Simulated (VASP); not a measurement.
# VASP 6.6.1, LDA single-point calculation, AgF (distorted zincblende)

INCAR

```
LCHARG = .FALSE.
NSW = 0
LREAL = .FALSE.
IBRION = -1
GGA = CA
PREC = Accurate
ISIF = 2
LASPH = .TRUE.
NBANDS = 16
NELM = 120
ISMEAR = -1
EDIFF = 1E-7
ENCUT = 520
LWAVE = .FALSE.
SIGMA = 0.02
```

KPOINTS

```
KPOINTS created by Atomic Simulation Environment
0
Gamma
8 8 8
0 0 0
```

POSCAR

```
Ag F
 1.0000000000000000
     0.0329000000000000    2.7172999999999998    2.7014999999999998
     2.5605000000000002    0.0538000000000000    2.6804999999999999
     2.6034000000000002    2.7393000000000001    0.0109000000000000
 Ag  F
   1   1
Cartesian
  0.0370917800000000  2.6826026800000000  2.6695972600000002
  1.2952594700000002  1.3309387799999999  1.3229816100000000
```

VASP ran with the recommended LDA PAW datasets (18 valence electrons in the cell).

Command

```
mpirun -np 1 vasp_std
```

OSZICAR

```
N       E                     dE             d eps       ncg     rms          rms(c)
DAV:   1     0.993481191909E+02    0.99348E+02   -0.94147E+03  8464   0.104E+03
DAV:   2    -0.540319989399E+01   -0.10475E+03   -0.96277E+02  9664   0.247E+02
DAV:   3    -0.819858891429E+01   -0.27954E+01   -0.27894E+01 10064   0.426E+01
DAV:   4    -0.821026170567E+01   -0.11673E-01   -0.11673E-01 10584   0.291E+00
DAV:   5    -0.821035425445E+01   -0.92549E-04   -0.92549E-04 10424   0.261E-01    0.646E+00
DAV:   6    -0.748851290391E+01    0.72184E+00   -0.20339E+00 10120   0.168E+01    0.439E+00
DAV:   7    -0.744246782007E+01    0.46045E-01   -0.17270E-01  8592   0.525E+00    0.276E+00
DAV:   8    -0.742633607688E+01    0.16132E-01   -0.80723E-02  9512   0.252E+00    0.718E-01
DAV:   9    -0.742404317848E+01    0.22929E-02   -0.59692E-03  9904   0.701E-01    0.704E-02
DAV:  10    -0.742408901443E+01   -0.45836E-04   -0.13787E-04  9568   0.113E-01    0.661E-02
DAV:  11    -0.742408041222E+01    0.86022E-05   -0.12084E-05 10624   0.307E-02    0.137E-02
DAV:  12    -0.742407937562E+01    0.10366E-05   -0.37566E-06 10176   0.198E-02    0.225E-03
DAV:  13    -0.742407933182E+01    0.43800E-07   -0.25745E-07  9016   0.772E-03
   1 F= -.74240793E+01 E0= -.74239639E+01  d E =-.230924E-03
```

From OUTCAR

```
k-points           NKPTS =    260   k-points in BZ     NKDIM =    260   number of bands    NBANDS=     16

   NELECT =      18.0000    total number of electrons

   dimension x,y,z NGX =    28 NGY =   28 NGZ =   28
   dimension x,y,z NGXF=    56 NGYF=   56 NGZF=   56

  energy-cutoff  :      520.00
  volume of cell :       37.21
      direct lattice vectors                 reciprocal lattice vectors
     0.032900000  2.717300000  2.701500000    -0.197289290  0.186766552  0.184708520
     2.560500000  0.053800000  2.680500000     0.198054928 -0.188975940  0.187669190
     2.603400000  2.739300000  0.010900000     0.191815001  0.183501681 -0.186910913

 k-points in reciprocal lattice and weights: KPOINTS created by Atomic Simulation Env
   0.00000000  0.00000000  0.00000000       0.002
   0.12500000  0.00000000 -0.00000000       0.004
   0.25000000  0.00000000 -0.00000000       0.004
   0.37500000  0.00000000 -0.00000000       0.004
   0.50000000  0.00000000 -0.00000000       0.002
   0.00000000  0.12500000  0.00000000       0.004
   0.12500000  0.12500000 -0.00000000       0.004
   0.25000000  0.12500000 -0.00000000       0.004
   ...

 E-fermi :   1.2263

 k-point     1 :       0.0000    0.0000    0.0000
  band No.  band energies     occupation
      1     -20.6093      2.00000
      2      -3.4897      2.00000
      3      -3.4739      2.00000
      4      -3.3950      2.00000
      5      -0.3344      2.00000
      6      -0.2545      2.00000
      7       0.8916      2.00000
      8       1.0860      1.99820
      9       1.1134      1.99296
     10       1.2233      1.07521
     11      13.7304      0.00000
     12      14.0338      0.00000
     13      14.4116      0.00000
     14      18.2366      0.00000
     15      18.5627      0.00000
     16      18.8050      0.00000

 k-point     2 :       0.1250    0.0000   -0.0000
  band No.  band energies     occupation
      1     -20.5983      2.00000
      2      -3.5278      2.00000
      3      -3.4505      2.00000
      4      -3.3729      2.00000
      5      -0.3402      2.00000
      6      -0.2733      2.00000
      7       0.7961      2.00000
      8       1.0579      1.99956
      9       1.1586      1.93430
     10       1.5000      0.00000
     11      12.6504      0.00000
     12      13.7919      0.00000
     13      14.2420      0.00000
     14      17.3402      0.00000
     15      18.3721      0.00000
     16      18.8639      0.00000

 k-point     3 :       0.2500    0.0000   -0.0000
  band No.  band energies     occupation
      1     -20.5721      2.00000
      2      -3.5848      2.00000
      3      -3.3821      2.00000
      4      -3.2972      2.00000
      5      -0.3196      2.00000
      6      -0.2899      2.00000
      7       0.3772      2.00000
      8       0.9660      2.00000
      9       1.0458      1.99976
     10       2.6077      0.00000
     11      10.2485      0.00000
     12      13.7570      0.00000
     13      14.1286      0.00000
     14      16.4689      0.00000
     15      18.1137      0.00000
     16      18.5442      0.00000

 k-point     4 :       0.3750    0.0000   -0.0000
  band No.  band energies     occupation
      1     -20.5460      2.00000
      2      -3.5471      2.00000
      3      -3.3225      2.00000
      4      -3.2240      2.00000
      5      -0.2564      2.00000
      6      -0.2308      2.00000
      7      -0.0923      2.00000
      8       0.8087      2.00000
      9       0.8829      2.00000
     10       4.1318      0.00000
     11       8.0446      0.00000
     12      13.4864      0.00000
     13      14.0356      0.00000
     14      15.9164      0.00000
     15      18.1963      0.00000
     16      18.5962      0.00000

 k-point     5 :       0.5000    0.0000   -0.0000
  band No.  band energies     occupation
      1     -20.5354      2.00000
      2      -3.5002      2.00000
      3      -3.2997      2.00000
      4      -3.1979      2.00000
      5      -0.3206      2.00000
      6      -0.2026      2.00000
      7      -0.1634      2.00000
      8       0.7158      2.00000
      9       0.7909      2.00000
     10       5.4947      0.00000
     11       6.4897      0.00000
     12      13.3451      0.00000
     13      13.9745      0.00000
     14      15.7176      0.00000
     15      18.2968      0.00000
     16      18.7167      0.00000

 k-point     6 :       0.0000    0.1250    0.0000
  band No.  band energies     occupation
      1     -20.5979      2.00000
      2      -3.5454      2.00000
      3      -3.4426      2.00000
      4      -3.3583      2.00000
      5      -0.3450      2.00000
      6      -0.2748      2.00000
      7       0.8177      2.00000
      8       1.0641      1.99940
      9       1.1131      1.99305
     10       1.5224      0.00000
     11      12.8381      0.00000
     12      13.7744      0.00000
     13      14.0462      0.00000
     14      17.2727      0.00000
     15      18.2584      0.00000
     16      18.8622      0.00000

 k-point     7 :       0.1250    0.1250   -0.0000
  band No.  band energies     occupation
      1     -20.5953      2.00000
      2      -3.5683      2.00000
      3      -3.4346      2.00000
      4      -3.3334      2.00000
      5      -0.3895      2.00000
      6      -0.2440      2.00000
      7       0.8474      2.00000
      8       0.9793      1.99999
      9       1.1434      1.96886
     10       1.5830      0.00000
     11      13.1100      0.00000
     12      13.2866      0.00000
     13      13.9266      0.00000
     14      15.9979      0.00000
     15      19.6084      0.00000
     16      20.2328      0.00000

 k-point     8 :       0.2500    0.1250   -0.0000
  band No.  band energies     occupation
      1     -20.5751      2.00000
      2      -3.6126      2.00000
      3      -3.3880      2.00000
      4      -3.2597      2.00000
      5      -0.4277      2.00000
      6      -0.2255      2.00000
      7       0.5511      2.00000
      8       0.8883      2.00000
      9       1.0343      1.99986
     10       2.4338      0.00000
     11      11.2645      0.00000
     12      13.0866      0.00000
     13      13.4792      0.00000
     14      15.7553      0.00000
     15      19.0747      0.00000
     16      20.2335      0.00000

 k-point     9 :       0.3750    0.1250   -0.0000
  band No.  band energies     occupation
      1     -20.5490      2.00000
      2      -3.5615      2.00000
      3      -3.3444      2.00000
      4      -3.1844      2.00000
      5      -0.3785      2.00000
      6      -0.1958      2.00000
      7       0.0601      2.00000
      8       0.7438      2.00000
      9       0.8852      2.00000
     10       3.8235      0.00000
     11       9.0651      0.00000
     12      12.7121      0.00000
     13      13.1731      0.00000
     14      16.0507      0.00000
     15      18.6964      0.00000
     16      19.7950      0.00000

 k-point    10 :       0.5000    0.1250   -0.0000
  band No.  band energies     occupation
      1     -20.5325      2.00000
      2      -3.4607      2.00000
      3      -3.3234      2.00000
      4      -3.1570      2.00000
      5      -0.3188      2.00000
      6      -0.2284      2.00000
      7      -0.1770      2.00000
      8       0.6619      2.00000
      9       0.7170      2.00000
     10       5.4356      0.00000
     11       7.1208      0.00000
     12      12.2431      0.00000
     13      13.3309      0.00000
     14      16.1036      0.00000
     15      18.6963      0.00000
     16      19.3981      0.00000

 k-point    11 :      -0.3750    0.1250    0.0000
  band No.  band energies     occupation
      1     -20.5350      2.00000
      2      -3.4852      2.00000
      3      -3.3128      2.00000
      4      -3.1825      2.00000
      5      -0.2923      2.00000
      6      -0.2213      2.00000
      7      -0.1369      2.00000
      8       0.6175      2.00000
      9       0.7893      2.00000
     10       5.0423      0.00000
     11       7.5530      0.00000
     12      12.0299      0.00000
     13      13.7291      0.00000
     14      16.3767      0.00000
     15      18.3399      0.00000
     16      19.0971      0.00000

 k-point    12 :      -0.2500    0.1250    0.0000
  band No.  band energies     occupation
      1     -20.5550      2.00000
      2      -3.5883      2.00000
      3      -3.3280      2.00000
      4      -3.2443      2.00000
      5      -0.3727      2.00000
      6      -0.2169      2.00000
      7       0.2508      2.00000
      8       0.7148      2.00000
      9       0.9597      2.00000
     10       3.4479      0.00000
     11       9.5875      0.00000
     12      12.1382      0.00000
     13      14.2760      0.00000
     14      16.8681      0.00000
     15      17.4658      0.00000
     16      19.2368      0.00000

 ...

  Total       -0.7677237     -0.7398336     -0.7420247     -0.2216465     -0.0646503      0.0778760
  in kB      -33.0520444    -31.8513205    -31.9456498     -9.5423242     -2.7833235      3.3527180
  external PRESSURE =     -32.2830049 kB  Pullay stress =       0.0000000 kB

 POSITION                                       TOTAL-FORCE (eV/Angst)
 -----------------------------------------------------------------------------------
      0.03709      2.68260      2.66960         0.038147     -0.038713      0.123847
      1.29526      1.33094      1.32298        -0.038147      0.038713     -0.123847
 -----------------------------------------------------------------------------------
    total drift:                               -0.000027      0.000304     -0.000747

  FREE ENERGIE OF THE ION-ELECTRON SYSTEM (eV)
  ---------------------------------------------------
  free  energy   TOTEN  =        -7.4240793318 eV

  energy  without entropy=       -7.4238484081  energy(sigma->0) =       -7.42396387
```

```json
{
 "gap between bands v and c on the k mesh": "0.04 eV",
 "least direct gap on the k mesh": "0.11 eV",
 "pressure": "-3.2 GPa",
 "largest force": "0.14 eV/Å"
}
```

Band v is the last that the valence electrons fill when counted band by band, and c is the next.

The run took about 50 s on one core of a shared host (Intel Xeon 6975P-C) and held 0.26 GiB at most.
